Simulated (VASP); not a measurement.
Level of theory: PBEsol GGA, VASP's PBE PAW potentials (set 64) (plane waves; VASP).

A VASP calculation is set up with these files.

File POSCAR:
```
Li
3.0549840
  0.0000000000   0.7071067790   0.7071067790
  0.7071067790   0.0000000000   0.7071067790
  0.7071067790   0.7071067790   0.0000000000
Li
1
Cartesian
  0.0000000000   0.0000000000   0.0000000000
```

**INCAR**
```
! general
SYSTEM = Li
PREC   = Accurate
ENCUT  = 520
LREAL  = .False.
LASPH  = .True.
ICHARG = 11

! electronic loop
EDIFF  = 1E-7
NELM   = 100
ALGO   = Normal

! smearing
ISMEAR = 0
SIGMA  = 0.05

! functional
GGA    = PS

! output
LWAVE  = .False.
LCHARG = .False.
LORBIT = 11
```

### KPOINTS
```
k-points along high-symmetry lines
15
Line-mode
Reciprocal
  0.000000   0.000000   0.000000 ! GAMMA
  0.500000   0.000000   0.500000 ! X

  0.500000   0.000000   0.500000 ! X
  0.625000   0.250000   0.625000 ! U

  0.375000   0.375000   0.750000 ! K
  0.000000   0.000000   0.000000 ! GAMMA

  0.000000   0.000000   0.000000 ! GAMMA
  0.500000   0.500000   0.500000 ! L

  0.500000   0.500000   0.500000 ! L
  0.500000   0.250000   0.750000 ! W

  0.500000   0.250000   0.750000 ! W
  0.500000   0.000000   0.500000 ! X
```

POTCAR, in this order: Li_sv (PBE.64 set). Program: vasp_std. Read from the step before: CHGCAR.

Output of the run:

**OUTCAR**
```
 ion  position               nearest neighbor table
   1  0.000  0.000  0.000-
  LATTYP: Found a face centered cubic cell.
 ALAT       =     4.3203997920
 Subroutine PRICEL returns:
 Original cell was already a primitive cell.
 Subroutine GETGRP returns: Found 48 space group operations
The static configuration has the point symmetry O_h .
The dynamic configuration has the point symmetry O_h .
 Subroutine INISYM returns: Found 48 space group operations
   k-points           NKPTS =     90   k-points in BZ     NKDIM =     90   number of bands    NBANDS=      5
   number of dos      NEDOS =    301   number of ions     NIONS =      1
   total plane-waves  NPLWV =  13824
   dimension x,y,z NGX =    24 NGY =   24 NGZ =   24
   dimension x,y,z NGXF=    48 NGYF=   48 NGZF=   48
   ions per type =               1
   PREC   = accura    normal or accurate (medium, high low for compatibility)
   ISTART =      0    job   : 0-new  1-cont  2-samecut
   ICHARG =     11    charge: 1-file 2-atom 10-const
   ISPIN  =      1    spin polarized calculation?
   LNONCOLLINEAR =      F non collinear calculations
   LSORBIT =      F    spin-orbit coupling
   INIWAV =      1    electr: 0-lowe 1-rand  2-diag
   ENCUT  =  520.0 eV  38.22 Ry    6.18 a.u.   5.68  5.68  5.68*2*pi/ulx,y,z
   NELM   =    100;   NELMIN=  2; NELMDL= -5     # of ELM steps
...
```

**OSZICAR**
```
       N       E                     dE             d eps       ncg     rms          rms(c)
DAV:   1    -0.218569312604E+00   -0.21857E+00   -0.72754E+02   915   0.407E+02
DAV:   2    -0.233425322513E+01   -0.21157E+01   -0.20757E+01  1285   0.569E+01
DAV:   3    -0.244008042328E+01   -0.10583E+00   -0.10582E+00  1165   0.847E+00
DAV:   4    -0.244188752975E+01   -0.18071E-02   -0.18071E-02  1135   0.107E+00
DAV:   5    -0.244191967561E+01   -0.32146E-04   -0.32146E-04  1125   0.108E-01
DAV:   6    -0.244191991208E+01   -0.23647E-06   -0.23656E-06  1155   0.994E-03
DAV:   7    -0.244191991520E+01   -0.31216E-08   -0.32151E-08   990   0.955E-04
   1 F= -.24419199E+01 E0= -.24417878E+01  d E =-.264159E-03
```

File OUTCAR:
```
 val. band max:        1.2512311997   @ k =   0.2946   0.2946   0.5893

 cond. band min:       1.3453475949   @ k =   0.5000   0.3929   0.6071



 k-point     1 :       0.0000    0.0000    0.0000
  band No.  band energies     occupation
      1     -45.2616      2.00000
      2      -2.9201      2.00000
      3      15.0698      0.00000
      4      15.0698      0.00000
      5      15.0698      0.00000

 k-point     2 :       0.0357    0.0000    0.0357
  band No.  band energies     occupation
      1     -45.2612      2.00000
      2      -2.8896      2.00000
      3      14.8256      0.00000
      4      14.8256      0.00000
      5      15.0694      0.00000

 k-point     3 :       0.0714    0.0000    0.0714
  band No.  band energies     occupation
      1     -45.2603      2.00000
      2      -2.7982      2.00000
      3      14.2500      0.00000
      4      14.2500      0.00000
      5      15.0669      0.00000

 k-point     4 :       0.1071    0.0000    0.1071
  band No.  band energies     occupation
      1     -45.2588      2.00000
      2      -2.6455      2.00000
      3      13.5557      0.00000
      4      13.5557      0.00000
      5      15.0562      0.00000

 k-point     5 :       0.1429    0.0000    0.1429
  band No.  band energies     occupation
      1     -45.2568      2.00000
      2      -2.4311      2.00000
      3      12.8485      0.00000
      4      12.8485      0.00000
      5      15.0111      0.00000

 k-point     6 :       0.1786    0.0000    0.1786
  band No.  band energies     occupation
      1     -45.2543      2.00000
      2      -2.1544      2.00000
      3      12.1731      0.00000
      4      12.1731      0.00000
      5      14.6142      0.00000

 k-point     7 :       0.2143    0.0000    0.2143
  band No.  band energies     occupation
      1     -45.2515      2.00000
      2      -1.8148      2.00000
      3      11.5500      0.00000
      4      11.5500      0.00000
...
```

The density is held fixed in this step, so its total energy and stress have no physical meaning. This fcc Li is a metal: the "val. band max" and "cond. band min" are only the highest filled and lowest empty levels among the k-points sampled along the path, not the edges of a gap.

The structure was generated: Li was put into the fcc type (Fm-3m), which need not be its known phase. It was relaxed first, which changed the volume by -5 %.
